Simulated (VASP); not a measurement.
ZnSiP2 (chalcopyrite) relaxed at rising pressure, in one space group throughout; other phases were not tried. The pressures are those reached. All values below come from PBE GGA, VASP's PBE PAW potentials (set 64) (plane waves; VASP).

```csv
P (GPa),V (Å³/atom),k-mesh
-0.06,19.359,6×6×6
4.87,18.372,6×6×6
10.08,17.566,6×6×6
20.02,16.404,6×6×6
30.03,15.530,6×6×6
```

### Question
Fit an equation of state and predict the volume at 45.01 GPa.

### Answer
Least squares on the third-order Birch-Murnaghan form, P = (3B0/2)(y⁷ − y⁵)[1 + (3/4)(B′ − 4)(y² − 1)] with y = (V0/V)^(1/3), gives V0 = 19.343 Å³/atom, B0 = 85 GPa and B′ = 4.3, and so 14.545 Å³/atom. The run gave 14.536 Å³/atom, -0.1 % from the fit.

Pressures at which the relaxation failed are left out.

The compound is ZnSiP2 in the chalcopyrite structure.
